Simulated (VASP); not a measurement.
Computed with PBE GGA, VASP's PBE PAW potentials (set 64) (plane waves; VASP).

The input files of a VASP run:

**KPOINTS**
```
kpoints
0
G
8 8 8
0 0 0
```

**POSCAR**
```
LiF
1
    0.0000000000     2.0072594611     2.0072594611
    2.0072594611     0.0000000000     2.0072594611
    2.0072594611     2.0072594611     0.0000000000
Li F
1 1
Direct
  0.0000000000   0.0000000000   0.0000000000
  0.5000000000   0.5000000000   0.5000000000
```

INCAR:
```
! general
SYSTEM=LiF
PREC  =Accurate
ENCUT =520
LREAL =.False.
LASPH =.True.

! electronic loop
EDIFF =1E-6
NELM  =100
ALGO  =Normal

! smearing
ISMEAR=0
SIGMA =0.05

! functional
GGA   =PE

! output
LWAVE =.True.
LCHARG=.False.
```

POTCAR, in this order: Li_sv F (PBE.64 set). Program: vasp_std.

Problem. Predict the energy per atom (σ→0), pressure, band gap (on the k-mesh).

Solution. 
- energy per atom (σ→0) = -4.818 eV/atom
- band gap (on the k-mesh) = 9.18 eV
- pressure = 2.43 GPa

### OSZICAR
```
...
DAV:   6    -0.962386504270E+01    0.52166E+00   -0.27901E+00   530   0.131E+01    0.139E+00
DAV:   7    -0.962806838960E+01   -0.42033E-02   -0.19433E-02   715   0.157E+00    0.853E-01
DAV:   8    -0.963484799026E+01   -0.67796E-02   -0.15994E-02   690   0.166E+00    0.976E-02
DAV:   9    -0.963494347098E+01   -0.95481E-04   -0.83420E-04   578   0.316E-01    0.409E-02
DAV:  10    -0.963500725700E+01   -0.63786E-04   -0.13792E-04   571   0.114E-01    0.782E-03
DAV:  11    -0.963500972679E+01   -0.24698E-05   -0.28752E-06   674   0.222E-02    0.160E-03
DAV:  12    -0.963500993473E+01   -0.20794E-06   -0.55956E-07   530   0.872E-03
   1 F= -.96350099E+01 E0= -.96350099E+01  d E =-.102103E-18
```

The compound is LiF in the rock salt structure. The cell was held fixed at a cubic lattice constant of 4.0145 Å, which is smaller than PBE's own equilibrium value, hence the positive pressure.
